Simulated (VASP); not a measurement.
# Li3GaAs2 (P6/mmm) in VASP: notebook

Runs on Li3GaAs2. Level: PBE. Tasks: single point, relaxation of cell and atoms.

Program: VASP 6.6.1. These are calculated values, not measurements. Logs are shortened: lines on timing, memory, paths and dates and some standing lists are left out, and cuts for length are marked.

**1. The cell of the first run**

Symmetry: P6/mmm, No. 191, hexagonal system. The conventional cell has a = 5.362 Å, b = 5.362 Å, c = 4.198 Å, α = 90.00°, β = 90.00°, γ = 120.00°. Around Li (site symmetry mmm) lie 4 As at 2.61 Å and 4 Li at 2.68 Å. Ga (site symmetry 6/mmm) has 6 As at 3.10 Å and 12 Li at 3.41 Å as nearest neighbours. Around As (site symmetry -6m2) lie 6 Li at 2.61 Å.

The cell was built by a generator and needn't be a form met in nature.

**2. Single point, PBE (species swapped into the RbAu3Se2 type (P-3m1, No. 164))**

INCAR

```
SYSTEM = Li3GaAs2
  PREC = Accurate
  ENCUT = 520
  EDIFF = 1E-6
  ISMEAR = 0
  SIGMA = 0.1
  LREAL = .False.
  LASPH = .True.
  NELM = 100
  ALGO = Fast
  ISIF = 2
  LWAVE = .False.
  LCHARG = .False.
  GGA = PE
  NBANDS = 25
```

KPOINTS

```
Automatic mesh
0
Gamma
  12 12 10
  0 0 0
```

POSCAR

```
Li3GaAs2
1.0
    5.3624604983      0.0000000000      0.0000000000
   -2.6812302492      4.6440270183      0.0000000000
    0.0000000000      0.0000000000      4.1978704683
Li Ga As
3 1 2
Direct
    0.0000000000      0.5000000000      0.0000000000
    0.5000000000      0.0000000000      0.0000000000
    0.5000000000      0.5000000000      0.0000000000
    0.0000000000      0.0000000000      0.5000000000
    0.3333333333      0.6666666667      0.5000000000
    0.6666666667      0.3333333333      0.5000000000
```

Potentials or basis: VASP PAW PBE potentials, release 64 (Li_sv, Ga_d, As).

The run is started by

```sh
> cat potpaw_PBE.64/Li_sv/POTCAR potpaw_PBE.64/Ga_d/POTCAR potpaw_PBE.64/As/POTCAR > POTCAR
> mpirun -np 1 vasp_std > vasp.out
```

OUTCAR:

```text
SYSTEM = Li3GaAs2
   PREC = Accurate
   ENCUT = 520
   EDIFF = 1E-6
   ISMEAR = 0
   LREAL = .False.
   LASPH = .True.
   NELM = 100
   ISIF = 2
   GGA = PE

 ion  position               nearest neighbor table
   1  0.000  0.500  0.000-   5 2.61   6 2.61   5 2.61   6 2.61
   2  0.500  0.000  0.000-   5 2.61   6 2.61   5 2.61   6 2.61
   3  0.500  0.500  0.000-   5 2.61   6 2.61   5 2.61   6 2.61
   4  0.000  0.000  0.500-
   5  0.333  0.667  0.500-   1 2.61   1 2.61   2 2.61   2 2.61   3 2.61   3 2.61
   6  0.667  0.333  0.500-   1 2.61   1 2.61   2 2.61   2 2.61   3 2.61   3 2.61

  LATTYP: Found a hexagonal cell.
 ALAT       =     5.3624604983
 C/A-ratio  =     0.7828254343

  Lattice vectors:

 A1 = (   5.3624604983,   0.0000000000,   0.0000000000)
 A2 = (  -2.6812302492,   4.6440270183,   0.0000000000)
 A3 = (   0.0000000000,   0.0000000000,   4.1978704683)

Analysis of symmetry for initial positions (statically):
=====================================================================
 Subroutine PRICEL returns:
 Original cell was already a primitive cell.

 Routine SETGRP: Setting up the symmetry group for a
 hexagonal supercell.

 Subroutine GETGRP returns: Found 24 space group operations
 (whereof 24 operations were pure point group operations)
 out of a pool of 24 trial point group operations.

The static configuration has the point symmetry D_6h.

Analysis of symmetry for dynamics (positions and initial velocities):
=====================================================================
 Subroutine PRICEL returns:
 Original cell was already a primitive cell.

 Routine SETGRP: Setting up the symmetry group for a
 hexagonal supercell.

 Subroutine GETGRP returns: Found 24 space group operations
 (whereof 24 operations were pure point group operations)
 out of a pool of 24 trial point group operations.

The dynamic configuration has the point symmetry D_6h.

 Subroutine INISYM returns: Found 24 space group operations
 (whereof 24 operations are pure point group operations),
 and found     1 'primitive' translations

----------------------------------------------------------------------------------------

                                     Primitive cell

  volume of cell :     104.5413

  direct lattice vectors                    reciprocal lattice vectors
     5.362460498  0.000000000  0.000000000     0.186481560  0.107665179  0.000000000
    -2.681230249  4.644027018  0.000000000     0.000000000  0.215330358  0.000000000
     0.000000000  0.000000000  4.197870468     0.000000000  0.000000000  0.238216021

  length of vectors
[... 99 lines left out ...]
   TEBEG  =    0.0;   TEEND  =   0.0 temperature during run
   PSTRESS=    0.0 pullay stress
   NELECT =      32.0000    total number of electrons
   NUPDOWN=      -1.0000    fix difference up-down
   EMIN   =  10.00;   EMAX   =-10.00  energy-range for DOS
   EFERMI =   0.00;   METHOD = LEGACY
   ISMEAR =     0;   SIGMA  =   0.10  broadening in eV -4-tet -1-fermi 0-gaus
   EFERMI_NEDOS =   21; number of points for ismear=-14 and -15
   IALGO  =     68    algorithm
   IMIX   =      4    mixing-type and parameters
     AMIX     =   0.40;   BMIX     =  1.00
     AMIX_MAG =   1.60;   BMIX_MAG =  1.00
  volume/ion in A,a.u.               =      17.42       117.58
  Fermi-wavevector in a.u.,A,eV,Ry     =   1.103305  2.084944 16.562122  1.217282
  Thomas-Fermi vector in A             =   2.239761
   LORBIT       =      0    0 simple, 1 ext, 2 COOP (PROOUT), +10 PAW based schemes
   GGA     = PE    functional components
   LHFCALC =     F    Hartree Fock is set to
   AEXX    =    0.0000 exact exchange contribution
   IVDW    =     0    specifies the selected vdW correction
   LEPSILON=     F    determine dielectric tensor
   LRPA    =     F    only Hartree local field effects (RPA)
 non-spin polarized calculation
 RMM-DIIS sequential band-by-band and
 Gauss-broadening in eV      SIGMA  =   0.10
  energy-cutoff  :      520.00
  volume of cell :      104.54
 maximum number of plane-waves:      2840
 NGX is ok and might be reduce to    40
   NGX = 19   NGY = 19   NGZ = 15

 number of electron      31.9999994 magnetization

 Free energy of the ion-electron system (eV)
  ---------------------------------------------------
  ext. energy  EPLUGINS =         0.00000000
  ---------------------------------------------------
  free energy    TOTEN  =       -19.78800281 eV

  energy without entropy =      -19.78063861  energy(sigma->0) =      -19.78432071

 E-fermi :   3.7720     XC(G=0):  -9.3162

 val. band max:        3.7645516036   @ k =   0.5000   0.0000   0.3000
 cond. band min:       3.7863542321   @ k =   0.1667   0.1667   0.2000
 fundamental gap:      0.0218026285
 Fermi energy:         3.7720335981

 k-point     1 :       0.0000    0.0000    0.0000
  band No.  band energies     occupation
      1     -42.5139      2.00000
      2     -42.4748      2.00000
      3     -42.4748      2.00000
      4     -10.9722      2.00000
      5     -10.9610      2.00000
      6     -10.9609      2.00000
[... 661 lines left out ...]
     24       9.3856      0.00000
     25      10.7612      0.00000

 [... further k-points ...]

------------------------ aborting loop because EDIFF is reached ----------------------------------------

  FORCE on cell =-STRESS in cart. coord.  units (eV):
  Direction    XX          YY          ZZ          XY          YZ          ZX
  --------------------------------------------------------------------------------------
  -------------------------------------------------------------------------------------
  Total        0.0076788      0.0076788      0.0336706     -0.0000000      0.0000000      0.0000000
  in kB        0.1176837      0.1176837      0.5160283     -0.0000000      0.0000000      0.0000000
  external PRESSURE =       0.2504652 kB  Pullay stress =       0.0000000 kB

 VOLUME and BASIS-vectors are now :
 -----------------------------------------------------------------------------
  energy-cutoff  :      520.00
  volume of cell :      104.54
      direct lattice vectors                 reciprocal lattice vectors
     5.362460498  0.000000000  0.000000000     0.186481560  0.107665179  0.000000000
    -2.681230249  4.644027018  0.000000000     0.000000000  0.215330358  0.000000000
     0.000000000  0.000000000  4.197870468     0.000000000  0.000000000  0.238216021

 POSITION                                       TOTAL-FORCE (eV/Angst)
 -----------------------------------------------------------------------------------
     -1.34062      2.32201      0.00000        -0.000000      0.000000      0.000000
      2.68123      0.00000      0.00000        -0.000000      0.000000      0.000000
      1.34062      2.32201      0.00000        -0.000000      0.000000      0.000000
      0.00000      0.00000      2.09894        -0.000000      0.000000      0.000000
     -0.00000      3.09602      2.09894        -0.000000      0.000000      0.000000
      2.68123      1.54801      2.09894         0.000000      0.000000     -0.000000
 -----------------------------------------------------------------------------------
    total drift:                               -0.000000      0.000000     -0.000000

  FREE ENERGIE OF THE ION-ELECTRON SYSTEM (eV)
  ---------------------------------------------------
  free  energy   TOTEN  =       -19.7880028108 eV

  energy  without entropy=      -19.7806386064  energy(sigma->0) =      -19.78432071
```

OSZICAR:

```text
N       E                     dE             d eps       ncg     rms          rms(c)
DAV:   1     0.201777274335E+03    0.20178E+03   -0.14097E+04  5724   0.149E+03
DAV:   2     0.100870106123E+02   -0.19169E+03   -0.17949E+03  6020   0.374E+02
DAV:   3    -0.156543739775E+02   -0.25741E+02   -0.24970E+02  8548   0.992E+01
[... 30 lines left out ...]
RMM:  34    -0.197880009003E+02   -0.78680E-06   -0.12552E-05  5657   0.113E-02    0.753E-03
RMM:  35    -0.197880015085E+02   -0.60816E-06   -0.11709E-05  5706   0.111E-02    0.671E-03
RMM:  36    -0.197880019351E+02   -0.42658E-06   -0.10832E-05  6148   0.111E-02    0.524E-03
RMM:  37    -0.197880023864E+02   -0.45130E-06   -0.10054E-05  5919   0.109E-02    0.435E-03
RMM:  38    -0.197880028108E+02   -0.42447E-06   -0.92167E-06  5835   0.108E-02
   1 F= -.19788003E+02 E0= -.19784321E+02  d E =-.736420E-02
```

Run time: 15 min. Hardware: 1 thread of Intel Xeon Platinum 8259CL at 2.50GHz (Skylake/Cascade Lake), shared host; peak memory 0.42 GiB.

What came out:

```yaml
Free_energy: -19.7880 eV
Band_gap_on_the_k_mesh: none (metal or under the smearing width)
```

Caveat: the cutoff is under 1.25 times the usual one of these potentials, so pressure, stress and relaxed cells hold a basis-set (Pulay) error.

[end of part 1 of 2]
